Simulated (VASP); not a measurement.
Computed with PBE GGA, VASP's PBE PAW potentials (set 64) (plane waves; VASP).

Input for VASP

File KPOINTS:
```
Automatic mesh
0
Gamma
4 4 2
0 0 0
```

**INCAR**
```
ENCUT=350   ! plane-wave cut-off (eV)
NELM=100
ISMEAR=0   ! Gaussian
LCHARG=F
LREAL=F   ! projection in real space or not
PREC=Normal
SYSTEM=Si
LWAVE=T
LASPH=T   ! aspherical one-centre terms
ALGO=Normal
GGA=PE   ! PBE
SIGMA=0.01   ! width (eV)
EDIFF=1E-8
```

**POSCAR**
```
Si
1
    3.8313200000     0.0000000000     0.0000000000
   -1.9156600000     3.3180200000     0.0000000000
    0.0000000000     0.0000000000     6.3326200000
Si
4
Direct
  0.3333330000   0.6666670000   0.0630100000
  0.6666670000   0.3333330000   0.9369900000
  0.6666670000   0.3333330000   0.5630100000
  0.3333330000   0.6666670000   0.4369900000
```

POTCAR, in this order: Si_GW (PBE.64 set). Program: vasp_std.

What VASP printed:

File OSZICAR:
```
       N       E                     dE             d eps       ncg     rms          rms(c)
DAV:   1     0.164587751037E+02    0.16459E+02   -0.51365E+03   288   0.831E+02
DAV:   2    -0.197269679886E+02   -0.36186E+02   -0.33143E+02   256   0.120E+02
DAV:   3    -0.217970262018E+02   -0.20701E+01   -0.19825E+01   312   0.314E+01
DAV:   4    -0.218469721785E+02   -0.49946E-01   -0.49250E-01   268   0.514E+00
DAV:   5    -0.218501791747E+02   -0.32070E-02   -0.32023E-02   332   0.156E+00    0.434E+00
DAV:   6    -0.215795925324E+02    0.27059E+00   -0.12590E-01   236   0.197E+00    0.258E+00
DAV:   7    -0.214530404313E+02    0.12655E+00   -0.25875E-01   212   0.294E+00    0.221E-01
DAV:   8    -0.214571267661E+02   -0.40863E-02   -0.19684E-02   240   0.951E-01    0.464E-02
DAV:   9    -0.214573243639E+02   -0.19760E-03   -0.13057E-03   272   0.266E-01    0.371E-02
DAV:  10    -0.214574471770E+02   -0.12281E-03   -0.29071E-04   256   0.117E-01    0.136E-02
DAV:  11    -0.214574469580E+02    0.21903E-06   -0.27216E-05   276   0.397E-02    0.146E-03
DAV:  12    -0.214574473850E+02   -0.42706E-06   -0.15992E-06   244   0.954E-03    0.440E-04
DAV:  13    -0.214574471057E+02    0.27932E-06   -0.16069E-07   276   0.304E-03    0.332E-04
DAV:  14    -0.214574471622E+02   -0.56477E-07   -0.22323E-08   200   0.111E-03    0.153E-04
DAV:  15    -0.214574471218E+02    0.40428E-07   -0.36574E-09   144   0.668E-04    0.236E-05
DAV:  16    -0.214574471187E+02    0.30481E-08   -0.77880E-10   140   0.370E-04
   1 F= -.21457447E+02 E0= -.21457447E+02  d E =-.616617E-32
```

File OUTCAR:
```
------------------------ aborting loop because EDIFF is reached ----------------------------------------
  FORCE on cell =-STRESS in cart. coord.  units (eV):
  Direction    XX          YY          ZZ          XY          YZ          ZX
  --------------------------------------------------------------------------------------
  Total        1.1281867      1.1281864      0.4846757      0.0000000      0.0000000      0.0000000
  in kB       22.4533263     22.4533202      9.6460826      0.0000000      0.0000000      0.0000000
  external PRESSURE =      18.1842431 kB  Pullay stress =       0.0000000 kB
  volume of cell :       80.50
      direct lattice vectors                 reciprocal lattice vectors
     3.831320000  0.000000000  0.000000000     0.261006650  0.150692280  0.000000000
    -1.915660000  3.318020000  0.000000000     0.000000000  0.301384561  0.000000000
     0.000000000  0.000000000  6.332620000     0.000000000  0.000000000  0.157912523
 POSITION                                       TOTAL-FORCE (eV/Angst)
 -----------------------------------------------------------------------------------
     -0.00000      2.21201      0.39902         0.000000      0.000000     -0.074623
      1.91566      1.10601      5.93360        -0.000000     -0.000000      0.074623
      1.91566      1.10601      3.56533        -0.000000     -0.000000     -0.074623
     -0.00000      2.21201      2.76729         0.000000      0.000000      0.074623
 -----------------------------------------------------------------------------------
    total drift:                               -0.000139      0.000080     -0.000027
  FREE ENERGIE OF THE ION-ELECTRON SYSTEM (eV)
  ---------------------------------------------------
  free  energy   TOTEN  =       -21.4574471187 eV

  energy  without entropy=      -21.4574471187  energy(sigma->0) =      -21.45744712
```
(Selected blocks of OUTCAR.)

The structure comes from a computed database's Si entry (P6_3/mmc); how it stands against other phases isn't given here. The cell was not relaxed at this level. The k-mesh is coarse (spacing up to 0.50 per Å, 2π included), so the numbers may not be converged in it.
